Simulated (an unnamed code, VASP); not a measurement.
# H8C3O (liquid 2-propanol at 320 K) in two plane-wave programs, part 2 of 2

One calculation is typed for both programs; each brings its own data sets. How far apart do they land? Of the first pair: The structure shown is the start of the unnamed-code relaxation below; VASP solves that cell, so the two are compared at the walk's first step.

VASP 6.6.1 and the unnamed code.

So far. Step 3 (VASP: single point, PBE with D4, start cell, pair 1): The run ends at a pressure of 0.17 GPa, with forces up to 0.19 eV/Å.

In doubt: warnings of the run leave room for a lower electronic state (unnamed code), so energies may not be the lowest and differences between runs may mislead.

## Step 6: VASP: single point, PBE with D4, relaxed atoms in a fixed cell, pair 2

Level of this step: PBE with D4, zero-moment start; plane waves and PAW (C, O, H) (VASP).

The same cell, functional, mesh and smearing now go to VASP, with its own data sets.

Input file INCAR:

```
SYSTEM = H8C3O
PREC = Accurate
ENCUT = 520
EDIFF = 1E-06
NELM = 200
ISMEAR = -1
SIGMA = 0.01
LREAL = Auto
ALGO = Normal
GGA = PE
IVDW = 13
NELECT = 365
NBANDS = 304
ISPIN = 2
MAGMOM = -0 0 -0 0 0 0 0 0 -0 0 0 0 -0 0 0 -0 0 0 -0 0 -0 0 -0 0 -0 -0 0 0 -0 0 -0 0 -0 0 -0 0 -0 0 0 0 0 -0 0 0 -0 -0 -0 -0 0 -0 0 0 -0 0 -0 0 0 -0 0 0 0 -0 0 0 -0 0 -0 -0 0 0 -0 0 0 -0 0 -0 0 0 0 0 -0 0 -0 0 -0 -0 -0 0 0 -0 0 0 -0 -0 0 0 0 0 0 -0 0 0 -0 0 0 0 -0 -0 0 -0 -0 -0 0 -0 -0 0 -0 0 -0 0 -0 0 0 0 -0 0 -0 -0 0 -0 -0 0 -0 -0 -0 -0 0 0 -0 -0 0 -0 0 0 0 0 -0 0 -0 -0 0 0 0 0 0 -0 -0 0 -0 0 -0 0 0 0 -0 0 0 -0
LORBIT = 11
LWAVE = .FALSE.
LCHARG = .FALSE.
ISIF = 2
LASPH = .TRUE.
GGA_COMPAT = .FALSE.
NCORE = 4
```

Input file POSCAR:

```
H8C3O
1.0
   12.1185600000      0.0000000000      0.0000000000
    0.0000000000     12.1185600000      0.0000000000
    0.0000000000      0.0000000000     12.1185600000
C O H
42 14 112
Direct
    0.0055500000      0.7388300000      0.5745500000
    0.0582400000      0.8523500000      0.5666800000
    0.0050100000      0.9353300000      0.6445100000
    0.3642100000      0.3635300000      0.0973300000
    0.4312200000      0.3493200000      0.2028500000
    0.5259600000      0.2675500000      0.1891500000
    0.6671200000      0.0011800000      0.6283700000
    0.6856600000      0.1241000000      0.6487100000
    0.6348100000      0.1636700000      0.7566900000
    0.3675400000      0.2021900000      0.4892400000
    0.3074900000      0.1283800000      0.5716300000
    0.2260600000      0.1938200000      0.6418100000
    0.1532800000      0.1664100000      0.2036000000
    0.0873600000      0.0842100000      0.2724000000
    0.1320400000      0.9674400000      0.2598900000
    0.7411700000      0.5454800000      0.1296300000
    0.6585500000      0.5919200000      0.0468900000
    0.6505800000      0.5228000000      0.9424800000
    0.6635400000      0.8818000000      0.2323600000
    0.5682200000      0.8437100000      0.3043000000
    0.4902800000      0.9377100000      0.3353100000
    0.9537200000      0.3767500000      0.5329500000
    0.8806300000      0.3185200000      0.4487200000
    0.9005200000      0.3582200000      0.3315400000
    0.2321400000      0.6705700000      0.2481500000
    0.2673600000      0.6254900000      0.3602400000
    0.2117800000      0.5160000000      0.3872300000
    0.2906100000      0.6067500000      0.8998600000
    0.2844200000      0.6580800000      0.7856400000
    0.2370000000      0.5784100000      0.7007700000
[... 132 atom lines left out ...]
    0.4875300000      0.9468300000      0.9955900000
    0.2999600000      0.0039000000      0.0576900000
    0.3236500000      0.0086100000      0.8055800000
    0.2367300000      0.0964800000      0.8850200000
    0.3826400000      0.1058900000      0.8985900000
    0.2227400000      0.8433400000      0.9018900000
```

Input file KPOINTS:

```
Automatic mesh
0
Gamma
1 1 1
0 0 0
```

Potentials, in the order of the species: C, O and H (PBE family, release 64).

Command:

```sh
mpirun -np 16 vasp_gam
```

Output:

```text
[... set-up lines as in an earlier step ...]
 entering main loop
       N       E                     dE             d eps       ncg     rms          rms(c)
DAV:   1     0.240606238184E+04    0.24061E+04   -0.17856E+05  1232   0.108E+03
DAV:   2    -0.662867832749E+03   -0.30689E+04   -0.29042E+04  1528   0.257E+02
DAV:   3    -0.975653290706E+03   -0.31279E+03   -0.31016E+03  1536   0.835E+01
DAV:   4    -0.983262058314E+03   -0.76088E+01   -0.75797E+01  1584   0.147E+01
DAV:   5    -0.983467758134E+03   -0.20570E+00   -0.20543E+00  1592   0.227E+00BRMIX: very serious problems
 the old and the new charge density differ
 old charge density:   364.00000 new  365.00000
    0.505E+01
DAV:   6    -0.904991902527E+03    0.78476E+02   -0.13600E+02  1416   0.169E+01    0.244E+01
DAV:   7    -0.894152982639E+03    0.10839E+02   -0.25641E+01  1536   0.772E+00    0.131E+01
DAV:   8    -0.892248283916E+03    0.19047E+01   -0.51240E+00  1536   0.375E+00    0.247E+00
DAV:   9    -0.892134062417E+03    0.11422E+00   -0.62051E-01  1560   0.153E+00    0.113E+00
[...]
DAV:  18    -0.892188812299E+03   -0.64787E-05   -0.30855E-05  1352   0.105E-02    0.607E-03
DAV:  19    -0.892188813345E+03   -0.10462E-05   -0.74506E-06  1416   0.615E-03    0.398E-03
DAV:  20    -0.892188813344E+03    0.88039E-09   -0.20470E-06  1168   0.365E-03
   1 F= -.89821262E+03 E0= -.89820569E+03  d E =-.138629E-01  mag=     0.0012
```

OUTCAR, selected parts (step 6):

```text
 magnetization (x)
# of ion       s       p       d       tot
------------------------------------------
    1       -0.000  -0.000   0.000  -0.000
    2       -0.000  -0.000   0.000  -0.000
    3       -0.000  -0.000   0.000  -0.000
    4       -0.000  -0.000   0.000  -0.000
    5       -0.000  -0.000   0.000  -0.000
    6       -0.000  -0.000   0.000  -0.000
[...]
166        0.000  -0.000   0.000  -0.000
  167        0.000  -0.000   0.000  -0.000
  168       -0.000  -0.000   0.000  -0.000
--------------------------------------------------
tot         -0.000  -0.000   0.000  -0.000
```

The run ends at a pressure of 0.19 GPa, with forces up to 0.13 eV/Å.

## Step 7: Differences

Forces on 8 of the 168 atoms, those with the largest forces and the largest differences (eV/Å; atoms numbered as in POSCAR):

| atom | unnamed code x, y, z | VASP x, y, z |
| --- | --- | --- |
| C8 | -0.011, -0.008, 0.000 | -0.124, -0.019, -0.017 |
| C11 | 0.000, -0.003, -0.003 | 0.084, 0.062, 0.061 |
| C14 | -0.008, -0.002, -0.004 | -0.002, -0.043, -0.107 |
| C26 | -0.006, -0.002, -0.006 | -0.108, 0.033, 0.010 |
| C32 | -0.012, 0.006, 0.001 | 0.090, -0.043, 0.046 |
| C35 | 0.004, 0.007, -0.004 | -0.075, -0.084, -0.010 |
| C41 | 0.009, 0.010, 0.001 | 0.087, 0.080, 0.039 |
| O47 | -0.007, 0.015, 0.012 | 0.051, 0.016, 0.101 |

The forces differ by 33 meV/Å r.m.s., where the r.m.s. force is 0.008 eV/Å in the unnamed code and 0.031 eV/Å in VASP: the atoms lie near their places of rest in the unnamed code, so a percentage would say little (all taken over all components). The cell carries a charge of -1 e against a uniform background, so its pressure also hangs on how the neutralising background is counted, and in a defect's cell a gap may be the spacing between its levels.

## Step 8: What came out

```
r.m.s. force difference (single point, PBE with D4, start cell, pair 1)                    : 33 meV/Å
r.m.s. force difference (single point, PBE with D4, relaxed atoms in a fixed cell, pair 2) : 33 meV/Å
```

The r.m.s. force difference is 33 meV/Å (single point, PBE with D4, start cell, pair 1), beyond the 12 meV/Å picked in this series as the mark of a large difference. What causes the difference of the single point, PBE with D4, start cell, pair 1 pair stays open here. What causes the difference of the single point, PBE with D4, relaxed atoms in a fixed cell, pair 2 pair stays open here. How closely two codes agree says nothing of how well the functional describes the real material.

[Lines on the potential files, build, host, timing and source positions are cut from VASP's logs without a mark.]

[Logs are printed without paths, hosts, clocks, repeated set-up lines and the standing remarks that a program may print on its own settings, such as how far it seeks lower states.]

[Hosts, paths, dates, database ids (printed as entryN), source tags and the programs' standing remarks are cut or masked in the printed files.]

[VASP runs that did not converge can be left out without a line of their own.]
